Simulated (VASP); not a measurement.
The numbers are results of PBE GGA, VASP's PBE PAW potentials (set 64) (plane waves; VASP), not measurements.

The input files of a VASP run:

### KPOINTS
```
kpoints
0
gamma
  1 1 1
0 0 0
```

INCAR:
```
SYSTEM = Ge63
PREC = Normal; ENCUT = 400; LREAL = Auto
LASPH = .TRUE.; ISYM = 0; NELECT = 254.0
EDIFF = 1E-5; NELM = 100; NELMIN = 4
ALGO = Fast; LMAXMIX = 4
ISMEAR = 0; SIGMA = 0.05
GGA = PE
IBRION = 2; NSW = 60; ISIF = 2
EDIFFG = -0.03
LWAVE = .FALSE.; LCHARG = .FALSE.
```

**POSCAR**
```
Ge63
1.0
 11.5673955220   0.0000000000   0.0000000000
  0.0000000000  11.5673955220   0.0000000000
  0.0000000000   0.0000000000  11.5673955220
Ge
63
direct
  0.5000000000   0.0000000000   0.0000000000
  0.6250000000   0.1250000000   0.1250000000
  0.7500000000   0.2500000000   0.0000000000
  0.8750000000   0.3750000000   0.1250000000
  0.7500000000   0.0000000000   0.2500000000
  0.8750000000   0.1250000000   0.3750000000
  0.0000000000   0.0000000000   0.0000000000
  0.1250000000   0.1250000000   0.1250000000
  0.2500000000   0.2500000000   0.0000000000
  0.3750000000   0.3750000000   0.1250000000
  0.5000000000   0.5000000000   0.0000000000
  0.6250000000   0.6250000000   0.1250000000
  0.7500000000   0.7500000000   0.0000000000
  0.8750000000   0.8750000000   0.1250000000
  0.2500000000   0.0000000000   0.2500000000
  0.3750000000   0.1250000000   0.3750000000
  0.5000000000   0.2500000000   0.2500000000
  0.6254120000   0.3791300000   0.3785110000
  0.7500000000   0.5000000000   0.2500000000
  0.8750000000   0.6250000000   0.3750000000
  0.5000000000   0.0000000000   0.5000000000
  0.6250000000   0.1250000000   0.6250000000
  0.7500000000   0.2500000000   0.5000000000
  0.8750000000   0.3750000000   0.6250000000
  0.7500000000   0.0000000000   0.7500000000
  0.8750000000   0.1250000000   0.8750000000
  0.0000000000   0.5000000000   0.0000000000
  0.1250000000   0.6250000000   0.1250000000
  0.2500000000   0.7500000000   0.0000000000
  0.3750000000   0.8750000000   0.1250000000
  0.0000000000   0.2500000000   0.2500000000
  0.1250000000   0.3750000000   0.3750000000
  0.2500000000   0.5000000000   0.2500000000
  0.3759350000   0.6266870000   0.3753570000
  0.5000000000   0.7500000000   0.2500000000
  0.6250000000   0.8750000000   0.3750000000
  0.0000000000   0.0000000000   0.5000000000
  0.1250000000   0.1250000000   0.6250000000
  0.2500000000   0.2500000000   0.5000000000
  0.3760730000   0.3791390000   0.6264630000
  0.6245300000   0.6225650000   0.6284080000
  0.7500000000   0.7500000000   0.5000000000
  0.8750000000   0.8750000000   0.6250000000
  0.2500000000   0.0000000000   0.7500000000
  0.3750000000   0.1250000000   0.8750000000
  0.5000000000   0.2500000000   0.7500000000
  0.6250000000   0.3750000000   0.8750000000
  0.7500000000   0.5000000000   0.7500000000
  0.8750000000   0.6250000000   0.8750000000
  0.0000000000   0.7500000000   0.2500000000
  0.1250000000   0.8750000000   0.3750000000
  0.0000000000   0.5000000000   0.5000000000
  0.1250000000   0.6250000000   0.6250000000
  0.2500000000   0.7500000000   0.5000000000
  0.3750000000   0.8750000000   0.6250000000
  0.0000000000   0.2500000000   0.7500000000
  0.1250000000   0.3750000000   0.8750000000
  0.2500000000   0.5000000000   0.7500000000
  0.3750000000   0.6250000000   0.8750000000
  0.5000000000   0.7500000000   0.7500000000
  0.6250000000   0.8750000000   0.8750000000
  0.0000000000   0.7500000000   0.7500000000
  0.1250000000   0.8750000000   0.8750000000
```

POTCAR, in this order: Ge (PBE.64 set). Program: vasp_gam.

The run wrote:

### OSZICAR
```
...
DAV:   1    -0.267770217919E+03   -0.80363E-04   -0.48561E-03   364   0.130E-01    0.238E-02
RMM:   2    -0.267770251144E+03   -0.33225E-04   -0.38779E-04   318   0.340E-02    0.752E-03
RMM:   3    -0.267770256578E+03   -0.54341E-05   -0.52740E-05   238   0.130E-02    0.374E-03
RMM:   4    -0.267770257067E+03   -0.48950E-06   -0.77549E-06   180   0.474E-03
   4 F= -.26777026E+03 E0= -.26773170E+03  d E =-.896781E-01
       N       E                     dE             d eps       ncg     rms          rms(c)
DAV:   1    -0.267778197949E+03   -0.79414E-02   -0.15122E-01   340   0.748E-01    0.127E-01
RMM:   2    -0.267779018713E+03   -0.82076E-03   -0.10556E-02   318   0.184E-01    0.425E-02
RMM:   3    -0.267779179960E+03   -0.16125E-03   -0.15861E-03   337   0.715E-02    0.249E-02
RMM:   4    -0.267779188917E+03   -0.89566E-05   -0.20144E-04   324   0.260E-02    0.968E-03
RMM:   5    -0.267779192576E+03   -0.36585E-05   -0.45411E-05   235   0.117E-02
   5 F= -.26777919E+03 E0= -.26774063E+03  d E =-.893551E-02
       N       E                     dE             d eps       ncg     rms          rms(c)
DAV:   1    -0.267781611933E+03   -0.24230E-02   -0.24574E-01   334   0.954E-01    0.162E-01
RMM:   2    -0.267782973219E+03   -0.13613E-02   -0.17375E-02   318   0.236E-01    0.546E-02
RMM:   3    -0.267783241228E+03   -0.26801E-03   -0.26004E-03   335   0.918E-02    0.325E-02
RMM:   4    -0.267783258518E+03   -0.17290E-04   -0.34126E-04   328   0.337E-02    0.127E-02
RMM:   5    -0.267783265117E+03   -0.65997E-05   -0.77195E-05   263   0.151E-02
   6 F= -.26778327E+03 E0= -.26774470E+03  d E =-.130080E-01
       N       E                     dE             d eps       ncg     rms          rms(c)
DAV:   1    -0.267786386746E+03   -0.31282E-02   -0.96055E-02   348   0.534E-01    0.776E-02
RMM:   2    -0.267786895338E+03   -0.50859E-03   -0.57314E-03   318   0.127E-01    0.266E-02
RMM:   3    -0.267786997841E+03   -0.10250E-03   -0.89339E-04   333   0.504E-02    0.181E-02
RMM:   4    -0.267787003051E+03   -0.52098E-05   -0.11337E-04   280   0.187E-02    0.727E-03
RMM:   5    -0.267787004351E+03   -0.12995E-05   -0.20657E-05   207   0.782E-03
   7 F= -.26778700E+03 E0= -.26774844E+03  d E =-.373923E-02
       N       E                     dE             d eps       ncg     rms          rms(c)
DAV:   1    -0.267787151697E+03   -0.14865E-03   -0.63232E-01   326   0.137E+00    0.199E-01
RMM:   2    -0.267790529232E+03   -0.33775E-02   -0.37853E-02   318   0.327E-01    0.674E-02
RMM:   3    -0.267791215519E+03   -0.68629E-03   -0.58656E-03   333   0.130E-01    0.460E-02
RMM:   4    -0.267791260614E+03   -0.45095E-04   -0.73932E-04   322   0.477E-02    0.185E-02
RMM:   5    -0.267791274213E+03   -0.13598E-04   -0.15257E-04   304   0.202E-02    0.933E-03
RMM:   6    -0.267791275502E+03   -0.12889E-05   -0.24549E-05   208   0.849E-03
   8 F= -.26779128E+03 E0= -.26775272E+03  d E =-.801038E-02
       N       E                     dE             d eps       ncg     rms          rms(c)
DAV:   1    -0.267793833942E+03   -0.25597E-02   -0.64518E-02   356   0.430E-01    0.557E-02
RMM:   2    -0.267794096368E+03   -0.26243E-03   -0.32739E-03   318   0.924E-02    0.199E-02
RMM:   3    -0.267794156023E+03   -0.59655E-04   -0.53609E-04   330   0.375E-02    0.139E-02
RMM:   4    -0.267794160175E+03   -0.41518E-05   -0.71567E-05   247   0.140E-02
   9 F= -.26779416E+03 E0= -.26775560E+03  d E =-.288467E-02
       N       E                     dE             d eps       ncg     rms          rms(c)
DAV:   1    -0.267796288784E+03   -0.21328E-02   -0.57695E-01   318   0.128E+00    0.167E-01
RMM:   2    -0.267798680812E+03   -0.23920E-02   -0.29356E-02   318   0.276E-01    0.598E-02
RMM:   3    -0.267799236724E+03   -0.55591E-03   -0.47659E-03   334   0.112E-01    0.425E-02
RMM:   4    -0.267799289835E+03   -0.53111E-04   -0.63085E-04   326   0.415E-02    0.179E-02
RMM:   5    -0.267799299906E+03   -0.10071E-04   -0.11848E-04   291   0.178E-02    0.621E-03
RMM:   6    -0.267799300514E+03   -0.60844E-06   -0.18087E-05   201   0.698E-03
  10 F= -.26779930E+03 E0= -.26776074E+03  d E =-.802501E-02
       N       E                     dE             d eps       ncg     rms          rms(c)
DAV:   1    -0.267780830541E+03    0.18469E-01   -0.22985E+00   334   0.256E+00    0.340E-01
RMM:   2    -0.267790477850E+03   -0.96473E-02   -0.11781E-01   318   0.552E-01    0.119E-01
RMM:   3    -0.267792701758E+03   -0.22239E-02   -0.18906E-02   334   0.223E-01    0.849E-02
RMM:   4    -0.267792919489E+03   -0.21773E-03   -0.24181E-03   326   0.819E-02    0.359E-02
RMM:   5    -0.267792966815E+03   -0.47326E-04   -0.48238E-04   339   0.354E-02    0.133E-02
RMM:   6    -0.267792971450E+03   -0.46350E-05   -0.75279E-05   250   0.138E-02
  11 F= -.26779297E+03 E0= -.26775442E+03  d E =-.169595E-02
       N       E                     dE             d eps       ncg     rms          rms(c)
DAV:   1    -0.267792825328E+03    0.14149E-03   -0.14007E+00   318   0.199E+00    0.256E-01
RMM:   2    -0.267798440459E+03   -0.56151E-02   -0.68614E-02   318   0.422E-01    0.927E-02
RMM:   3    -0.267799758923E+03   -0.13185E-02   -0.11168E-02   335   0.171E-01    0.616E-02
RMM:   4    -0.267799902074E+03   -0.14315E-03   -0.14520E-03   324   0.635E-02    0.260E-02
RMM:   5    -0.267799939453E+03   -0.37380E-04   -0.29016E-04   336   0.277E-02    0.959E-03
RMM:   6    -0.267799943804E+03   -0.43508E-05   -0.48718E-05   235   0.111E-02
  12 F= -.26779994E+03 E0= -.26776139E+03  d E =-.866830E-02
       N       E                     dE             d eps       ncg     rms          rms(c)
DAV:   1    -0.267801352869E+03   -0.14134E-02   -0.95995E-02   332   0.538E-01    0.792E-02
RMM:   2    -0.267801810041E+03   -0.45717E-03   -0.55874E-03   318   0.124E-01    0.272E-02
RMM:   3    -0.267801903555E+03   -0.93514E-04   -0.87448E-04   332   0.491E-02    0.175E-02
RMM:   4    -0.267801908833E+03   -0.52776E-05   -0.11794E-04   293   0.179E-02    0.732E-03
RMM:   5    -0.267801909611E+03   -0.77835E-06   -0.20782E-05   209   0.776E-03
  13 F= -.26780191E+03 E0= -.26776335E+03  d E =-.196581E-02
       N       E                     dE             d eps       ncg     rms          rms(c)
DAV:   1    -0.267801687677E+03    0.22116E-03   -0.91584E-02   340   0.525E-01    0.772E-02
RMM:   2    -0.267802134586E+03   -0.44691E-03   -0.54080E-03   318   0.121E-01    0.268E-02
RMM:   3    -0.267802227978E+03   -0.93392E-04   -0.86267E-04   333   0.485E-02    0.178E-02
RMM:   4    -0.267802233037E+03   -0.50588E-05   -0.11302E-04   289   0.178E-02    0.717E-03
RMM:   5    -0.267802233990E+03   -0.95296E-06   -0.21030E-05   211   0.771E-03
  14 F= -.26780223E+03 E0= -.26776367E+03  d E =-.229019E-02
       N       E                     dE             d eps       ncg     rms          rms(c)
DAV:   1    -0.267802255378E+03   -0.22341E-04   -0.65009E-03   348   0.140E-01    0.207E-02
RMM:   2    -0.267802286992E+03   -0.31614E-04   -0.36682E-04   318   0.316E-02    0.697E-03
RMM:   3    -0.267802294202E+03   -0.72096E-05   -0.54698E-05   233   0.124E-02    0.418E-03
RMM:   4    -0.267802295648E+03   -0.14460E-05   -0.72810E-06   160   0.447E-03
  15 F= -.26780230E+03 E0= -.26776373E+03  d E =-.235184E-02
       N       E                     dE             d eps       ncg     rms          rms(c)
DAV:   1    -0.267802708286E+03   -0.41408E-03   -0.19816E-02   340   0.253E-01    0.438E-02
RMM:   2    -0.267802833346E+03   -0.12506E-03   -0.14167E-03   318   0.655E-02    0.148E-02
RMM:   3    -0.267802854344E+03   -0.20998E-04   -0.20945E-04   324   0.254E-02    0.866E-03
RMM:   4    -0.267802854266E+03    0.77469E-07   -0.27465E-05   214   0.936E-03
  16 F= -.26780285E+03 E0= -.26776429E+03  d E =-.558618E-03
```

OUTCAR:
```
------------------------ aborting loop because EDIFF is reached ----------------------------------------
  FORCE on cell =-STRESS in cart. coord.  units (eV):
  Direction    XX          YY          ZZ          XY          YZ          ZX
  --------------------------------------------------------------------------------------
  Total       30.8701664     30.8529248     30.8593113     -0.0157534      0.0018504      0.0040167
  in kB       31.9552925     31.9374447     31.9440557     -0.0163072      0.0019154      0.0041579
  external PRESSURE =      31.9455976 kB  Pullay stress =       0.0000000 kB
  volume of cell :     1547.77
      direct lattice vectors                 reciprocal lattice vectors
    11.567395522  0.000000000  0.000000000     0.086449884  0.000000000  0.000000000
     0.000000000 11.567395522  0.000000000     0.000000000  0.086449884  0.000000000
     0.000000000  0.000000000 11.567395522     0.000000000  0.000000000  0.086449884
 POSITION                                       TOTAL-FORCE (eV/Angst)
 -----------------------------------------------------------------------------------
      5.78432      0.00410      0.00222         0.000593     -0.008044     -0.002613
      7.25084      1.45174      1.46029         0.007347      0.003609     -0.006917
      8.67169      2.89202     11.56431        -0.000401      0.006545     -0.006243
     10.11303      4.31629      1.45725         0.001810      0.002016     -0.005736
      8.67412     11.55680      2.89995        -0.005144     -0.000295     -0.000776
     10.11383      1.45633      4.31817         0.003094     -0.001697     -0.003586
      0.00042      0.00090      0.00106         0.000617      0.003531      0.002824
      1.44258      1.44461      1.44309        -0.003235     -0.003756     -0.001837
      2.89697      2.89653      0.01220         0.000206      0.004017     -0.000647
      4.34709      4.34534      1.45165        -0.002458      0.004892     -0.009831
      5.78436      5.78394     11.56665        -0.002709      0.000112     -0.001849
      7.22306      7.22384      1.44840         0.001057      0.003568     -0.005375
      8.67365      8.67430      0.01023        -0.002477      0.000232      0.000014
     10.12571     10.12688      1.44354         0.000499     -0.003427      0.000730
      2.89625      0.01634      2.89798         0.000734     -0.007476      0.000764
      4.34680      1.45364      4.34821        -0.006081     -0.012151     -0.002743
      5.78000      2.91492      2.91573        -0.004499      0.000944      0.000859
      7.15845      4.40976      4.40844         0.005248      0.006592      0.005262
      8.65259      5.78978      2.91403         0.000788      0.009257      0.000055
     10.11736      7.22308      4.34544         0.004091     -0.001224      0.002847
      5.78447      0.00008      5.78460        -0.001458     -0.001376     -0.002381
      7.22218      1.45255      7.22160         0.001334     -0.004313      0.003759
      8.65369      2.91654      5.78820         0.001273     -0.000886      0.008227
     10.11982      4.34246      7.22523         0.003226      0.002534      0.003100
      8.67087      0.01343      8.67235         0.000982     -0.001212     -0.000865
     10.12479      1.44259     10.12784         0.001732      0.001397     -0.001005
     11.56726      5.78312      0.00206        -0.001265      0.004536     -0.004612
      1.45170      7.25231      1.45663         0.002228      0.002553     -0.004040
      2.89321      8.67697     11.56312         0.005356     -0.001117     -0.005035
      4.31628     10.11981      1.45639        -0.001638     -0.008283     -0.004149
      0.01135      2.89670      2.89761         0.000039      0.003936      0.000791
      1.45195      4.34567      4.34679        -0.010017      0.002528     -0.001799
      2.91357      5.77912      2.91323        -0.000020     -0.002382      0.002242
      4.40450      7.16280      4.40460         0.008892     -0.003385      0.009187
      5.78780      8.65479      2.91238         0.005773     -0.000156      0.001749
      7.22244     10.11572      4.34630         0.000337      0.005751     -0.000934
      0.00005      0.00278      5.78404         0.001015     -0.003974      0.003770
      1.45566      1.45316      7.25151        -0.002633      0.001192      0.008938
      2.91457      2.91553      5.78176         0.001683      0.000304     -0.004027
      4.40844      4.41021      7.16037         0.001317      0.007011      0.004864
      7.16283      7.16109      7.16284        -0.009935     -0.008154      0.002884
      8.65481      8.65408      5.78064        -0.001341      0.000933     -0.001703
     10.11364     10.11776      7.25141        -0.002172     -0.006091      0.003763
      2.89774     11.55858      8.67386         0.000668     -0.003581     -0.002047
      4.31751      1.45610     10.11496        -0.000713     -0.000978     -0.001132
      5.78873      2.91551      8.65396         0.005728     -0.000800      0.002042
      7.22553      4.34120     10.12060        -0.001535      0.007127      0.003200
      8.65519      5.77740      8.65590         0.002031     -0.005832      0.000035
     10.11508      7.25194     10.11480        -0.003408     -0.000787     -0.002183
     11.55737      8.67564      2.89829         0.002109     -0.006191      0.002798
      1.45411     10.11852      4.31696         0.001085     -0.007971     -0.000056
     11.56733      5.78368      5.78498        -0.001003      0.000184     -0.002716
      1.44836      7.22462      7.22335        -0.000705      0.000987      0.003166
      2.91298      8.65556      5.78832        -0.000628     -0.000439      0.005541
      4.34597     10.11716      7.22359        -0.000332      0.002970      0.002600
     11.55996      2.89344      8.67437        -0.004209      0.002543      0.003669
      1.45495      4.31625     10.11572        -0.003639      0.004453     -0.003053
      2.91323      5.79031      8.65503        -0.002623      0.011970     -0.000052
      4.34128      7.22615     10.12168         0.003016     -0.001591     -0.000421
      5.77940      8.65359      8.65639        -0.005596      0.001162     -0.000332
      7.25121     10.11659     10.11523         0.000137     -0.001492     -0.001533
      0.00879      8.67526      8.67238         0.002261     -0.001957     -0.000227
      1.44180     10.12724     10.12595         0.003563      0.001630      0.002777
 -----------------------------------------------------------------------------------
    total drift:                                0.015088     -0.003193      0.038715
  FREE ENERGIE OF THE ION-ELECTRON SYSTEM (eV)
  ---------------------------------------------------
  free  energy   TOTEN  =      -267.8028542664 eV

  energy  without entropy=     -267.7257270274  energy(sigma->0) =     -267.76429065

 reached required accuracy - stopping structural energy minimisation
```
(Selected blocks of OUTCAR.)

File CONTCAR:
```
Ge63
   1.00000000000000
    11.5673955220000000    0.0000000000000000    0.0000000000000000
     0.0000000000000000   11.5673955220000000    0.0000000000000000
     0.0000000000000000    0.0000000000000000   11.5673955220000000
  Ge
    63
Direct
     0.5000541560390068    0.0003545907626531    0.0001916917880428
     0.6268340864703434    0.1255028555377696    0.1262417467816725
     0.7496665501887901    0.2500151946969652    0.9997336409716008
     0.8742702658768318    0.3731425367105063    0.1259791773743628
     0.7498763757508169    0.9990838661030375    0.2507000583862088
     0.8743390657303586    0.1258994564022437    0.3733055977336517
     0.0000361698792721    0.0000777727017386    0.0000912959291353
     0.1247110236695905    0.1248867218914196    0.1247545788876258
     0.2504426620183791    0.2504049455225432    0.0010549259811125
     0.3758056271099437    0.3756538804356457    0.1254947695264924
     0.5000576176086853    0.5000206888792292    0.9999355366836158
     0.6244325534330383    0.6245002625836670    0.1252141988207296
     0.7498359500556614    0.7498925557840376    0.0008841815575470
     0.8753664691361475    0.8754677625532149    0.1247936549704446
     0.2503801942502911    0.0014124973257376    0.2505299857063357
     0.3757799438704094    0.1256666064057514    0.3759025860820220
     0.4996801671386992    0.2519940930643957    0.2520648038445574
     0.6188472151107632    0.3812231556958546    0.3811089744494195
     0.7480151343359183    0.5005255206386486    0.2519176607294524
     0.8746449626405688    0.6244340703918495    0.3756631042744983
     0.5000669542988994    0.0000071336872838    0.5000776897062577
     0.6243564049991588    0.1255725105471148    0.6243066014875858
     0.7481104583082135    0.2521347102701846    0.5003894940210184
     0.8748571410102787    0.3754054300910679    0.6246200076173971
     0.7495957467123966    0.0011612455220803    0.7497239962345151
     0.8752869707375749    0.1247115750629156    0.8755504517199874
     0.9999885444056684    0.4999503236914761    0.0001782163334821
     0.1254996363349937    0.6269612221163939    0.1259257347767451
     0.2501178519453845    0.7501226859072471    0.9996307993970596
     0.3731417369294098    0.8748565692159643    0.1259045936488284
     0.0009813353799674    0.2504193948387120    0.2504983261327667
     0.1255207928566131    0.3756826757976254    0.3757794354586267
     0.2518776819492364    0.4996040880005800    0.2518484563576254
     0.3807683657022040    0.6192236543185498    0.3807771462814921
     0.5003542059311110    0.7482059356242430    0.2517746602808446
     0.6243793386312220    0.8745026508469262    0.3757373957910322
     0.0000043704951846    0.0002406277641336    0.5000296016128946
     0.1258418279503300    0.1256255928037253    0.6268921028962366
     0.2519639282815027    0.2520471615123743    0.4998323619708105
     0.3811086971618182    0.3812624152492255    0.6190132432807173
     0.6192255003454926    0.6190751740629247    0.6192267025855257
     0.7482070487406911    0.7481439343468950    0.4997352864606898
     0.8743226788852836    0.8746789070691300    0.6268836823317134
     0.2505095368069823    0.9992378538514728    0.7498543624208861
     0.3732479590037941    0.1258797206897248    0.8744369836679022
     0.5004353999387890    0.2520459137041728    0.7481334653901218
     0.6246466104487729    0.3752962739699961    0.8749249129577537
     0.7482404123591513    0.4994556700518699    0.7483019615254856
     0.8744476240478388    0.6269296761950517    0.8744230127698858
     0.9991335174374516    0.7500082168204172    0.2505564249974539
     0.1257080372102715    0.8747449206253868    0.3732006967103583
     0.9999939586643413    0.4999985128114641    0.5001107120507545
     0.1252109492815696    0.6245675886043183    0.6244576196881755
     0.2518270699464861    0.7482717883204129    0.5003994153616131
     0.3757089287345808    0.8746275685988196    0.6244785720315136
     0.9993574249751122    0.2501375052078532    0.7498978884430128
     0.1257799646261364    0.3731396752769734    0.8745029457224507
     0.2518480026335046    0.5005714074478862    0.7482259516294933
     0.3753030621884169    0.6247002318531286    0.8750179313385088
     0.4996285203451445    0.7481016599120869    0.7483437713764701
     0.6268661143124541    0.8745783258315885    0.8744608153508218
     0.0007601249036092    0.7499753365208721    0.7497258218859822
     0.1246433738294364    0.8754985012728259    0.8753875778189821
```

The cell is charged, with a uniform compensating background. The supercell is sampled at Γ alone, which is coarse: total energies, pressure and levels can be off, energies of defects by several tenths of an eV.

The cell is a supercell with a defect, built from Ge (diamond): vac_Ge, charge -2. The run is not spin-polarised, so no state with unpaired spins was tried.
